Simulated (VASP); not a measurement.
Computed with PBE GGA, VASP's PBE PAW potentials (set 64) (plane waves; VASP).

VASP ran on this input.

**KPOINTS**
```
k-points along high-symmetry lines
15
Line-mode
Reciprocal
  0.000000   0.000000   0.000000 ! GAMMA
  0.500000   0.000000   0.500000 ! X

  0.500000   0.000000   0.500000 ! X
  0.625000   0.250000   0.625000 ! U

  0.375000   0.375000   0.750000 ! K
  0.000000   0.000000   0.000000 ! GAMMA

  0.000000   0.000000   0.000000 ! GAMMA
  0.500000   0.500000   0.500000 ! L

  0.500000   0.500000   0.500000 ! L
  0.500000   0.250000   0.750000 ! W

  0.500000   0.250000   0.750000 ! W
  0.500000   0.000000   0.500000 ! X
```

**POSCAR**
```
K2S
1
    0.0000000000     3.7284935726     3.7284935726
    3.7284935726    -0.0000000000     3.7284935726
    3.7284935726     3.7284935726     0.0000000000
K S
2 1
Direct
  0.2500000000   0.2500000000   0.2500000000
  0.7500000000   0.7500000000   0.7500000000
  1.0000000000   1.0000000000   0.0000000000
```

**INCAR**
```
ALGO = Normal
EDIFF = 1E-6
ENCUT = 520
GGA = PE
ICHARG = 11
ISMEAR = 0
LASPH = .TRUE.
LCHARG = .FALSE.
LREAL = .FALSE.
LWAVE = .FALSE.
NELM = 100
PREC = Accurate
SIGMA = 0.05
SYSTEM = K2S
```

POTCAR, in this order: K_sv S (PBE.64 set). Program: vasp_std. Read from the step before: CHGCAR.

The resulting files:

**OSZICAR**
```
       N       E                     dE             d eps       ncg     rms          rms(c)
DAV:   1     0.152993365398E+03    0.15299E+03   -0.11196E+04  2880   0.129E+03
DAV:   2     0.476915151929E+01   -0.14822E+03   -0.14639E+03  2952   0.340E+02
DAV:   3    -0.894714619717E+01   -0.13716E+02   -0.13427E+02  5472   0.792E+01
DAV:   4    -0.934258149063E+01   -0.39544E+00   -0.39533E+00  4088   0.124E+01
DAV:   5    -0.936086321024E+01   -0.18282E-01   -0.18281E-01  4840   0.163E+00
DAV:   6    -0.936100462729E+01   -0.14142E-03   -0.14142E-03  4112   0.191E-01
DAV:   7    -0.936100843840E+01   -0.38111E-05   -0.38111E-05  4944   0.229E-02
DAV:   8    -0.936100852463E+01   -0.86234E-07   -0.86222E-07  3832   0.392E-03
   1 F= -.93610085E+01 E0= -.93610085E+01  d E =-.328538E-12
```

OUTCAR:
```
 val. band max:       -0.4167024456   @ k =   0.5000   0.0000   0.5000

 cond. band min:       1.9104203470   @ k =   0.0000   0.0000   0.0000



 k-point     1 :       0.0000    0.0000    0.0000
  band No.  band energies     occupation
      1     -29.6767      2.00000
      2     -29.6011      2.00000
      3     -13.2641      2.00000
      4     -13.2641      2.00000
      5     -13.2641      2.00000
      6     -13.0401      2.00000
      7     -13.0401      2.00000
      8     -13.0401      2.00000
      9     -10.0136      2.00000
     10      -0.5928      2.00000
     11      -0.5928      2.00000
     12      -0.5928      2.00000
     13       1.9104      0.00000
     14       5.0431      0.00000
     15       5.0431      0.00000
     16       6.9835      0.00000

 k-point     2 :       0.0357    0.0000    0.0357
  band No.  band energies     occupation
      1     -29.6764      2.00000
      2     -29.6014      2.00000
      3     -13.2648      2.00000
      4     -13.2648      2.00000
      5     -13.2606      2.00000
      6     -13.0457      2.00000
      7     -13.0397      2.00000
      8     -13.0397      2.00000
      9     -10.0103      2.00000
     10      -0.6080      2.00000
     11      -0.5905      2.00000
     12      -0.5905      2.00000
     13       1.9484      0.00000
     14       5.0361      0.00000
     15       5.0530      0.00000
     16       6.9753      0.00000

 k-point     3 :       0.0714    0.0000    0.0714
  band No.  band energies     occupation
      1     -29.6754      2.00000
      2     -29.6023      2.00000
      3     -13.2669      2.00000
      4     -13.2669      2.00000
      5     -13.2503      2.00000
      6     -13.0622      2.00000
      7     -13.0384      2.00000
      8     -13.0384      2.00000
      9     -10.0008      2.00000
     10      -0.6501      2.00000
     11      -0.5836      2.00000
     12      -0.5836      2.00000
     13       2.0582      0.00000
     14       5.0113      0.00000
...
```

The density is held fixed in this step, so its total energy and stress have no physical meaning.

The compound is K2S in the antifluorite structure. It was relaxed first.
